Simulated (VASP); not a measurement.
Method: optB86b-vdW, VASP's PBE PAW potentials (set 64) (plane waves; VASP).

A VASP calculation is set up with these files.

File POSCAR:
```
PbI2
1
    2.2815251080    -3.9517175648     0.0000000000
    2.2815251080     3.9517175648     0.0000000000
    0.0000000000     0.0000000000     7.0353460525
Pb I
1 2
Direct
  0.0000000000   0.0000000000   0.0000000000
  0.3333330000   0.6666670000   0.2693141489
  0.6666670000   0.3333330000   0.7306858511
```

### KPOINTS
```
kpoints
0
gamma
 6 6 4
```

INCAR:
```
AGGAC = 0.0
ALGO = Normal
EDIFF = 1E-7
ENCUT = 520
GGA = MK
ISIF = 2
ISMEAR = -5
LASPH = .True.
LCHARG = .True.
LEFG = .True.
LMAXMIX = 4
LORBIT = 11
LREAL = .False.
LUSE_VDW = .True.
LWAVE = .False.
NEDOS = 601
NELM = 100
PARAM1 = 0.1234
PARAM2 = 1.0
PREC = Accurate
SYSTEM = PbI2
```

POTCAR, in this order: Pb_d I (PBE.64 set). Program: vasp_std.

Problem. What will the output report for the number of irreducible k-points (NKPTS), largest plane-wave count, number of space-group operations, FFT grid (NGX, NGY, NGZ)?

Solution. 
number of irreducible k-points (NKPTS): 24
largest plane-wave count: 3470
number of space-group operations: 12
FFT grid (NGX, NGY, NGZ): 36 × 36 × 54

The compound is PbI2 in the 1T layered structure. It was relaxed first.
